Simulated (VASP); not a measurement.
Level of theory: PBE GGA, VASP's PBE PAW potentials (set 64) (plane waves; VASP).

VASP ran on this input.

File POSCAR:
```
Ir(100) slab
1
    2.7377969643     0.0000000000     0.0000000000
    0.0000000000     2.7377969643    -0.0000000000
   -0.0000000000    -0.0000000000    26.7398235521
Ir
6
Direct
  0.0000000000   0.5000000000   0.3190050000
  0.5000000000   0.0000000000   0.3914030000
  0.0000000000   0.5000000000   0.4638010000
  0.5000000000   0.0000000000   0.5361990000
  0.0000000000   0.5000000000   0.6085970000
  0.5000000000   0.0000000000   0.6809950000
```

**KPOINTS**
```
Automatic mesh
0
Gamma
10 10 1
0 0 0
```

INCAR:
```
ALGO  =  Normal
DIPOL  =  0.5 0.5 0.5
EDIFF  =  1E-5
EDIFFG  =  -0.03
ENCUT  =  400
GGA  =  PE
IBRION  =  2
IDIPOL  =  3
ISIF  =  2
ISMEAR  =  1
LASPH  =  T
LCHARG  =  F
LDIPOL  =  T
LMAXMIX  =  6
LREAL  =  F
LWAVE  =  T
NELM  =  100
NELMIN  =  4
NSW  =  50
PREC  =  Normal
SIGMA  =  0.1
SYSTEM  =  Ir(100) slab
```

POTCAR, in this order: Ir (PBE.64 set). Program: vasp_std.

Output

**OUTCAR**
```
 ion  position               nearest neighbor table
   1  0.000  0.500  0.319-   2 2.74   2 2.74   2 2.74   2 2.74
   2  0.500  0.000  0.391-   1 2.74   3 2.74   1 2.74   3 2.74   1 2.74   3 2.74   1 2.74   3 2.74
  LATTYP: Found a simple tetragonal cell.
 ALAT       =     2.7377969643
 C/A-ratio  =     9.7669125581
 Subroutine PRICEL returns:
 Original cell was already a primitive cell.
 Subroutine GETGRP returns: Found 16 space group operations
The static configuration has the point symmetry D_2d.
 The point group associated with its full space group is D_4h.
The dynamic configuration has the point symmetry D_2d.
 Subroutine INISYM returns: Found 16 space group operations
 Subroutine IBZKPT returns following result:
 Found     21 irreducible k-points:

 Following reciprocal coordinates:
            Coordinates               Weight
  0.000000  0.000000  0.000000      1.000000
  0.100000  0.000000  0.000000      4.000000
  0.200000  0.000000  0.000000      4.000000
  0.300000  0.000000  0.000000      4.000000
  0.400000  0.000000  0.000000      4.000000
  0.500000  0.000000  0.000000      2.000000
  0.100000  0.100000  0.000000      4.000000
  0.200000  0.100000  0.000000      8.000000
  0.300000  0.100000  0.000000      8.000000
  0.400000  0.100000  0.000000      8.000000
  0.500000  0.100000  0.000000      4.000000
  0.200000  0.200000  0.000000      4.000000
  0.300000  0.200000  0.000000      8.000000
  0.400000  0.200000  0.000000      8.000000
  0.500000  0.200000  0.000000      4.000000
  0.300000  0.300000  0.000000      4.000000
  0.400000  0.300000  0.000000      8.000000
  0.500000  0.300000  0.000000      4.000000
  0.400000  0.400000  0.000000      4.000000
  0.500000  0.400000  0.000000      4.000000
  0.500000  0.500000  0.000000      1.000000
   k-points           NKPTS =     21   k-points in BZ     NKDIM =     21   number of bands    NBANDS=     32
...
```

OSZICAR:
```
       N       E                     dE             d eps       ncg     rms          rms(c)
DAV:   1     0.472330656364E+03    0.47233E+03   -0.19928E+04  1344   0.121E+03
DAV:   2    -0.472546290727E+01   -0.47706E+03   -0.45243E+03  1408   0.416E+02
DAV:   3    -0.505622488084E+02   -0.45837E+02   -0.42977E+02  1912   0.109E+02
DAV:   4    -0.535984609045E+02   -0.30362E+01   -0.29016E+01  1720   0.304E+01
DAV:   5    -0.537590784594E+02   -0.16062E+00   -0.15783E+00  1976   0.526E+00    0.310E+01
DAV:   6    -0.535643552942E+02    0.19472E+00   -0.28435E+01  2112   0.362E+01    0.257E+01
DAV:   7    -0.701858891024E+02   -0.16622E+02   -0.20943E+02  2600   0.979E+01    0.366E+01
DAV:   8    -0.572731232330E+02    0.12913E+02   -0.54944E+01  2288   0.428E+01    0.188E+01
DAV:   9    -0.540181030573E+02    0.32550E+01   -0.48891E+01  2208   0.584E+01    0.169E+01
DAV:  10    -0.505318294539E+02    0.34863E+01   -0.14413E+01  2264   0.289E+01    0.694E+00
DAV:  11    -0.505177763940E+02    0.14053E-01   -0.16533E+00  2120   0.983E+00    0.372E+00
DAV:  12    -0.504144602149E+02    0.10332E+00   -0.33698E-01  2224   0.439E+00    0.184E+00
DAV:  13    -0.503950231790E+02    0.19437E-01   -0.84433E-02  2208   0.185E+00    0.989E-01
DAV:  14    -0.503966615738E+02   -0.16384E-02   -0.13071E-02  1904   0.110E+00    0.661E-01
DAV:  15    -0.503938486329E+02    0.28129E-02   -0.65548E-03  2336   0.604E-01    0.333E-01
DAV:  16    -0.503933242372E+02    0.52440E-03   -0.46766E-03  2320   0.439E-01    0.257E-01
DAV:  17    -0.503932820892E+02    0.42148E-04   -0.37397E-04  1696   0.161E-01    0.174E-01
DAV:  18    -0.503932891614E+02   -0.70722E-05   -0.16143E-04  1896   0.751E-02    0.528E-02
DAV:  19    -0.503933075761E+02   -0.18415E-04   -0.35069E-05  1000   0.377E-02    0.585E-02
DAV:  20    -0.503932890632E+02    0.18513E-04   -0.36961E-05   904   0.543E-02    0.323E-02
DAV:  21    -0.503932893611E+02   -0.29785E-06   -0.17470E-05   880   0.179E-02
   1 F= -.50393289E+02 E0= -.50395010E+02  d E =-.503933E+02
       N       E                     dE             d eps       ncg     rms          rms(c)
DAV:   1    -0.504340892718E+02   -0.40800E-01   -0.40170E+01  1344   0.291E+01    0.112E+00
DAV:   2    -0.505807522421E+02   -0.14666E+00   -0.14191E+00  2040   0.839E+00    0.333E+00
DAV:   3    -0.504974693176E+02    0.83283E-01   -0.57196E-01  2160   0.616E+00    0.136E+00
DAV:   4    -0.505002746394E+02   -0.28053E-02   -0.32318E-02  2016   0.134E+00    0.153E+00
DAV:   5    -0.505005070531E+02   -0.23241E-03   -0.33462E-02  2152   0.142E+00    0.114E+00
DAV:   6    -0.504927550023E+02    0.77521E-02   -0.60266E-02  2184   0.232E+00    0.397E-01
DAV:   7    -0.504913798738E+02    0.13751E-02   -0.11976E-02  2176   0.871E-01    0.239E-01
DAV:   8    -0.504912205580E+02    0.15932E-03   -0.75069E-04  1832   0.216E-01    0.114E-01
DAV:   9    -0.504911370224E+02    0.83536E-04   -0.42031E-04  1720   0.123E-01    0.279E-02
DAV:  10    -0.504911313462E+02    0.56762E-05   -0.79321E-05  1472   0.513E-02
   2 F= -.50491131E+02 E0= -.50491544E+02  d E =-.978420E-01
       N       E                     dE             d eps       ncg     rms          rms(c)
DAV:   1    -0.504911342196E+02    0.28028E-05   -0.11793E-03  1344   0.158E-01    0.717E-03
DAV:   2    -0.504911379167E+02   -0.36972E-05   -0.19730E-05   800   0.401E-02    0.158E-02
DAV:   3    -0.504911383691E+02   -0.45234E-06   -0.49446E-06   672   0.174E-02    0.116E-02
DAV:   4    -0.504911387674E+02   -0.39833E-06   -0.53823E-06   672   0.222E-02
   3 F= -.50491139E+02 E0= -.50491558E+02  d E =-.978494E-01
       N       E                     dE             d eps       ncg     rms          rms(c)
DAV:   1    -0.504928611353E+02   -0.17228E-02   -0.74715E-01  1344   0.395E+00    0.114E-01
DAV:   2    -0.504943055749E+02   -0.14444E-02   -0.14318E-02  2056   0.956E-01    0.183E-01
DAV:   3    -0.504940298799E+02    0.27570E-03   -0.53652E-03  2352   0.553E-01    0.171E-01
DAV:   4    -0.504938776225E+02    0.15226E-03   -0.66039E-04  2248   0.187E-01    0.115E-01
DAV:   5    -0.504938785140E+02   -0.89149E-06   -0.93848E-05  1704   0.904E-02
   4 F= -.50493879E+02 E0= -.50494465E+02  d E =-.273975E-02
       N       E                     dE             d eps       ncg     rms          rms(c)
DAV:   1    -0.504931552504E+02    0.72237E-03   -0.11152E+00  1344   0.484E+00    0.150E-01
DAV:   2    -0.504953658410E+02   -0.22106E-02   -0.21898E-02  2120   0.118E+00    0.249E-01
DAV:   3    -0.504948399073E+02    0.52593E-03   -0.91377E-03  2344   0.712E-01    0.214E-01
DAV:   4    -0.504946232916E+02    0.21662E-03   -0.83816E-04  2256   0.212E-01    0.153E-01
DAV:   5    -0.504946336005E+02   -0.10309E-04   -0.25149E-04  2120   0.145E-01    0.129E-01
DAV:   6    -0.504944982443E+02    0.13536E-03   -0.69288E-04  2160   0.198E-01    0.190E-02
DAV:   7    -0.504944995903E+02   -0.13461E-05   -0.35430E-05  1112   0.571E-02
   5 F= -.50494500E+02 E0= -.50495278E+02  d E =-.336082E-02
       N       E                     dE             d eps       ncg     rms          rms(c)
DAV:   1    -0.504954555876E+02   -0.95734E-03   -0.50581E-01  1344   0.322E+00    0.103E-01
DAV:   2    -0.504964905273E+02   -0.10349E-02   -0.10054E-02  2136   0.825E-01    0.167E-01
DAV:   3    -0.504961923787E+02    0.29815E-03   -0.53902E-03  2328   0.539E-01    0.152E-01
DAV:   4    -0.504960811477E+02    0.11123E-03   -0.29294E-04  2008   0.133E-01    0.104E-01
DAV:   5    -0.504960743458E+02    0.68019E-05   -0.20687E-04  2120   0.127E-01    0.903E-02
DAV:   6    -0.504960083062E+02    0.66040E-04   -0.43397E-04  2240   0.156E-01    0.103E-02
DAV:   7    -0.504960110091E+02   -0.27030E-05   -0.34994E-05   976   0.584E-02
   6 F= -.50496011E+02 E0= -.50496809E+02  d E =-.151142E-02
       N       E                     dE             d eps       ncg     rms          rms(c)
DAV:   1    -0.504942962614E+02    0.17120E-02   -0.30395E+00  1344   0.790E+00    0.248E-01
DAV:   2    -0.505008807532E+02   -0.65845E-02   -0.64291E-02  2144   0.213E+00    0.437E-01
DAV:   3    -0.504988064146E+02    0.20743E-02   -0.32989E-02  2328   0.134E+00    0.365E-01
DAV:   4    -0.504982189009E+02    0.58751E-03   -0.15490E-03  2080   0.308E-01    0.263E-01
DAV:   5    -0.504981658957E+02    0.53005E-04   -0.10353E-03  2152   0.286E-01    0.231E-01
DAV:   6    -0.504977090256E+02    0.45687E-03   -0.25636E-03  2240   0.377E-01    0.269E-02
DAV:   7    -0.504977289639E+02   -0.19938E-04   -0.22119E-04  1696   0.139E-01    0.288E-02
DAV:   8    -0.504977220613E+02    0.69026E-05   -0.14164E-05   776   0.272E-02
   7 F= -.50497722E+02 E0= -.50498578E+02  d E =-.322247E-02
       N       E                     dE             d eps       ncg     rms          rms(c)
DAV:   1    -0.504979842922E+02   -0.25533E-03   -0.20363E-01  1344   0.206E+00    0.626E-02
DAV:   2    -0.504983195989E+02   -0.33531E-03   -0.34579E-03  1856   0.451E-01    0.903E-02
DAV:   3    -0.504982941309E+02    0.25468E-04   -0.75471E-04  2224   0.207E-01    0.783E-02
DAV:   4    -0.504982709155E+02    0.23215E-04   -0.23462E-04  1584   0.109E-01    0.650E-02
DAV:   5    -0.504982769043E+02   -0.59889E-05   -0.11588E-04  1704   0.995E-02    0.470E-02
DAV:   6    -0.504982498465E+02    0.27058E-04   -0.16078E-04  2000   0.112E-01    0.108E-02
DAV:   7    -0.504982493912E+02    0.45525E-06   -0.14352E-05   744   0.305E-02
   8 F= -.50498249E+02 E0= -.50499020E+02  d E =-.527330E-03
```

### OUTCAR
```
------------------------ aborting loop because EDIFF is reached ----------------------------------------
  FORCE on cell =-STRESS in cart. coord.  units (eV):
  Direction    XX          YY          ZZ          XY          YZ          ZX
  --------------------------------------------------------------------------------------
  Total       -3.4283889     -3.4283889     -0.0218176      0.0000000      0.0000000     -0.0000000
  in kB      -27.4056210    -27.4056210     -0.1744038      0.0000000      0.0000000     -0.0000000
  external PRESSURE =     -18.3285486 kB  Pullay stress =       0.0000000 kB
  volume of cell :      200.43
      direct lattice vectors                 reciprocal lattice vectors
     2.737796964  0.000000000  0.000000000     0.365257181  0.000000000  0.000000000
     0.000000000  2.737796964  0.000000000     0.000000000  0.365257181  0.000000000
     0.000000000  0.000000000 26.739823552     0.000000000  0.000000000  0.037397405
 POSITION                                       TOTAL-FORCE (eV/Angst)
 -----------------------------------------------------------------------------------
      2.73780      1.36890      8.61006        -0.000000     -0.000000     -0.006607
      1.36890      0.00000     10.44628        -0.000000     -0.000000      0.007114
      0.00000      1.36890     12.39330        -0.000000      0.000000      0.008336
      1.36890      0.00000     14.34652        -0.000000     -0.000000     -0.008336
      0.00000      1.36890     16.29355         0.000000     -0.000000     -0.007114
      1.36890      0.00000     18.12976         0.000000     -0.000000      0.006607
 -----------------------------------------------------------------------------------
    total drift:                                0.000000      0.000000      0.000000
  FREE ENERGIE OF THE ION-ELECTRON SYSTEM (eV)
  ---------------------------------------------------
  free  energy   TOTEN  =       -50.4982493912 eV

  energy  without entropy=      -50.5005610391  energy(sigma->0) =      -50.49901994

 reached required accuracy - stopping structural energy minimisation
```
(Selected blocks of OUTCAR.)

**CONTCAR**
```
Ir(100) slab
   1.00000000000000
     2.7377969643000002    0.0000000000000000    0.0000000000000000
     0.0000000000000000    2.7377969643000002    0.0000000000000000
     0.0000000000000000    0.0000000000000000   26.7398235520999989
  Ir
     6
Direct
     1.0000000000000000    0.5000000000000000    0.3219940211994200
     0.5000000000000000    0.0000000000000000    0.3906635943090735
     0.0000000000000000    0.5000000000000000    0.4634772265446845
     0.5000000000000000    0.0000000000000000    0.5365227734553155
     0.0000000000000000    0.5000000000000000    0.6093364056909264
     0.5000000000000000    0.0000000000000000    0.6780059788005800
```

The cell is a thin slab with vacuum, built from Ir (fcc): (100) face.
